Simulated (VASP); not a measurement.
Here is the system:

```
Mo3Si
1.0
    4.86379     0.00000     0.00000
    0.00000     4.86379     0.00000
    0.00000     0.00000     4.86379
Si Mo
2 6
Direct
  0.49857   0.49665   0.50405
  0.99591   0.00052   0.00219
  0.99472   0.50354   0.25243
  0.00059   0.50426   0.74597
  0.25217   0.99161   0.49421
  0.74893   0.99949   0.49358
  0.50641   0.24911   0.00856
  0.50270   0.75481   0.99902
```

These are PBE GGA, VASP's PBE PAW potentials (set 64) (plane waves; VASP) values and carry that method's errors. Settings: 300 eV cut-off, 5×5×5 Γ-centred mesh shifted by (0.5, 0.5, 0.5), Gaussian smearing of 0.050 eV, potentials Si Mo_sv.

At this cut-off the stress carries a Pulay error, which pulls relaxed volumes low.

Question: The ions are relaxed. Give the cell that the relaxation ends in.

Answer: 
```
Mo3Si
1.0
    4.86379     0.00000     0.00000
    0.00000     4.86379     0.00000
    0.00000     0.00000     4.86379
Si Mo
2 6
Direct
  0.49998   0.49995   0.50003
  0.00000   0.99999   0.99998
  0.99998   0.49995   0.24993
  0.00002   0.49998   0.74998
  0.24999   0.99994   0.50004
  0.75008   0.00002   0.50004
  0.50000   0.25007   0.00004
  0.49994   0.75010   0.99996
```
Space group Pm-3n (223), at a tolerance of 0.03 Å.

Question: How much energy does the relaxation gain?

Answer: The energy (σ→0) changes by -12.0 meV/atom, in 10 ionic steps.

```tsv
step	E(σ→0) (eV)	max force (eV/Å)	pressure (GPa)	volume (Å³)
1	-78.7766	1.057	7.60	115.06
2	-78.8550	0.523	7.28	115.06
3	-78.8598	0.385	7.26	115.06
4	-78.8704	0.167	7.23	115.06
5	-78.8706	0.172	7.22	115.06
6	-78.8722	0.074	7.22	115.06
7	-78.8725	0.067	7.22	115.06
8	-78.8727	0.037	7.22	115.06
9	-78.8727	0.034	7.22	115.06
10	-78.8728	0.011	7.22	115.06
```

The structure comes from a computed database's SiMo3 entry; how it stands against other phases isn't given here. In the starting cell atoms are displaced from their ideal sites. This run relaxes the ions in a fixed cell. The run is one of a series of settings (EDIFFG = -0.03, IBRION = 2, NSW = 50 against the base run), some of them coarse on purpose.
